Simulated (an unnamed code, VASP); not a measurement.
# Hf (linear Hf chain): VASP beside the unnamed code, part 2 of 2

Aim: how closely do two programs agree when they are given the same cell, functional and k mesh? The structure shown is the end of the unnamed-code relaxation below.

VASP 6.6.1 and the unnamed code.

So far: The structure; the unnamed code: relaxation, PBE; VASP: single point, PBE, pair 1; Side by side; the unnamed code: relaxation, LDA; VASP: single point, LDA.

In doubt: warnings of the run leave room for a lower electronic state (step 5), so energies may not be the lowest and differences between runs may mislead.

## (7) Comparison

What differs besides the data sets and the points named for the pairs above, as far as they apply: the two LDA forms differ slightly; the data sets hold 52 valence electrons in the unnamed code (on its default PAW (the set named soft_2) files) and 20 in VASP; VASP's log shows a relativistic correction to its local exchange, the unnamed code's none. Total energies have different zeros and are not compared.

The two programs side by side:

```
      quantity  unnamed  VASP  difference
pressure (GPa)   -0.28  -0.37       +0.08
```

## (8) the unnamed code: relaxation, PBE

This run makes the geometry at which the two programs are then compared. The cell compared in this pair holds 294.61 Å³, against 283.60 Å³ for the pair before.

The structure compared here is the end of the unnamed-code relaxation.

The input, input.yaml:

```yaml
crystal:
  lattice:
    - [7.5, 0.0, 0.0]
    - [0.0, 7.5, 0.0]
    - [0.0, 0.0, 6.65]
  atoms:
    - { symbol: Hf, position: [0.5, 0.5, 0.0], spin: 1.0 }
    - { symbol: Hf, position: [0.5, 0.5, 0.5], spin: -1.0 }
magnetization:
  spin_polarized: true
kpoints:
  mp_grid: { grid: [1, 1, 13] }
scf:
  occupations: { method: fermi_dirac, width: 0.05 }
hamiltonian:
  xc: pbe
  pseudopotentials: { kind: nc }
relax:
  cell: { fix: [a, b, alpha, beta, gamma] }
  max_steps: 60
```

The run is started by

```
$ dft run input.yaml --threads 4 --pin off --max-ram 8192MiB --backend cpu --events-out ev --progress --plain --runs-dir out
```

Numbers of over 12 decimals in the logs are rounded to 6 here.

Log:

```text
[...]
Crystal: 2 atoms, lattice volume = 374.062 Å³
Basis set: ecut = 1143 eV, 32885 PW (Γ), exchange–correlation on 180×180×150 points (8 copies of the dense FFT grid, shifted against one another)
Bands: 33, of which v1, the nominal top of the filled ones, is band 26 counted from 1 (25 counted from 0)
Symmetry: 16 space group operations
[...]
0.000000      -0.383351       0.000000
        0.000000       0.000000       0.020037
  P = ⅓ Tr σ = -0.2489 GPa (-2.489 kbar)
--- Relaxed structure (7 steps of the walk, 7 accepted, 1 SCFs on fresh bases) ---
[...]
cell:  # Å, volume = 294.6079 Å³
    - [7.5, 0.0, 0.0]
    - [0.0, 7.5, 0.0]
    - [0.0, 0.0, 5.237473]
  atoms:
    - { symbol: Hf, position: [0.5, 0.5, 0.0] }
    - { symbol: Hf, position: [0.5, 0.5, 0.5] }
[key lines of the parts left out:]
SCF converged after 6 iterations
Magnetization: 0.0000 μB (26.0000 up, 26.0000 down)
Free energy (F): -14471.378647 eV
Fermi energy:    0.476868 eV
```

Run time: 1.8 min. Hardware: 4 threads of Arm Neoverse V2, shared host.

## (9) VASP: single point, PBE, pair 3

The same cell, functional, mesh and smearing now go to VASP, with its own data sets.

The input, INCAR:

```
SYSTEM = Hf
PREC = Accurate
ENCUT = 500
EDIFF = 1E-06
NELM = 200
ISMEAR = -1
SIGMA = 0.05
LREAL = .FALSE.
ALGO = Normal
GGA = PE
NBANDS = 17
ISPIN = 2
MAGMOM = -0 0
LASPH = .TRUE.
LMAXMIX = 4
LORBIT = 11
LWAVE = .FALSE.
LCHARG = .FALSE.
ISIF = 2
GGA_COMPAT = .FALSE.
KPAR = 2
```

The input, POSCAR:

```
Hf
1.0
    7.5000000000      0.0000000000      0.0000000000
    0.0000000000      7.5000000000      0.0000000000
    0.0000000000      0.0000000000      5.2374734377
Hf
2
Direct
    0.5000000000      0.5000000000      0.0000000000
    0.5000000000      0.5000000000      0.5000000000
```

The input, KPOINTS:

```
Automatic mesh
0
Gamma
1 1 13
0 0 0
```

Potentials, in the order of the species: Hf_pv (PBE family, release 64).

The run is started by

```
$ mpirun -np 2 vasp_std
```

Log:

```text
[... set-up lines as in an earlier step ...]
 entering main loop
       N       E                     dE             d eps       ncg     rms          rms(c)
DAV:   1     0.347260940154E+02    0.34726E+02   -0.96827E+03   652   0.807E+02
DAV:   2    -0.734063757969E+01   -0.42067E+02   -0.40032E+02   703   0.133E+02
DAV:   3    -0.126553219052E+02   -0.53147E+01   -0.52090E+01   617   0.288E+01
DAV:   4    -0.128183710578E+02   -0.16305E+00   -0.16074E+00   659   0.529E+00
[...]
DAV:  18    -0.114642762757E+02   -0.27441E-05   -0.18860E-06   392   0.658E-03    0.450E-03
DAV:  19    -0.114642774740E+02   -0.11983E-05   -0.65197E-07   328   0.431E-03    0.463E-03
DAV:  20    -0.114642773031E+02    0.17085E-06   -0.51195E-08   238   0.133E-03
   1 F= -.11464277E+02 E0= -.11435242E+02  d E =-.580700E-01  mag=     0.0046
```

OUTCAR, selected parts (step 9):

```text
  Total       -0.7096904     -0.7096904     -0.2803769      0.0000000      0.0000000     -0.0000000
  in kB       -3.8595363     -3.8595363     -1.5247842      0.0000000      0.0000000     -0.0000000
  external PRESSURE =      -3.0812856 kB  Pullay stress =       0.0000000 kB

 POSITION                                       TOTAL-FORCE (eV/Angst)
 -----------------------------------------------------------------------------------
      3.75000      3.75000      0.00000         0.000000      0.000000      0.000000
      3.75000      3.75000      2.61874         0.000000     -0.000000      0.000000
 -----------------------------------------------------------------------------------
    total drift:                                0.000000      0.000000      0.000000

  FREE ENERGIE OF THE ION-ELECTRON SYSTEM (eV)
  ---------------------------------------------------
  free  energy   TOTEN  =       -11.4642773031 eV

  energy  without entropy=      -11.4062073280  energy(sigma->0) =      -11.43524232

 magnetization (x)
# of ion       s       p       d       tot
------------------------------------------
    1        0.000   0.000   0.004   0.004
    2        0.000   0.000   0.004   0.004
--------------------------------------------------
tot          0.000   0.001   0.008   0.008

[... 1 part as in an earlier step ...]

[... 2 further parts left out ...]
[key lines of the parts left out:]
E-fermi :  -1.9546
```

## (10) Side by side

What differs besides the data sets and the points named for the pairs above, as far as they apply: the data sets hold 52 valence electrons in the unnamed code (on its NC files) and 20 in VASP; the cutoff is 1143 eV in the unnamed code and 500 eV in VASP. Total energies have different zeros and are not compared.

Both answers:

```
      quantity  unnamed  VASP  difference
pressure (GPa)   -0.25  -0.31       +0.06
```

## (11) Summary of results

* difference in pressure (single point, PBE, pair 1): 0.063 GPa
* difference in pressure (single point, LDA): 0.084 GPa
* difference in pressure (single point, PBE, pair 3): 0.059 GPa

**Reading.** The difference in pressure is 0.084 GPa (single point, LDA), within the 1 GPa picked in this series as the mark of a large difference. The data sets hold unlike numbers of valence electrons (52 in the unnamed code and 20 in VASP), so part of the differences may come from the potentials. 1 further pair of this series is not shown here. Such differences can come from data sets, numerical settings and the points named under the comparisons, not from the functional's error against experiment.

[Lines on the potential files, build, host, timing and source positions are cut from VASP's logs without a mark.]

[Logs are printed without paths, hosts, clocks, repeated set-up lines and the standing remarks that a program may print on its own settings, such as how far it seeks lower states.]

[Hosts, paths, dates, database ids (printed as entryN), source tags and the programs' standing remarks are cut or masked in the printed files.]

[VASP runs that did not converge can be left out without a line of their own.]
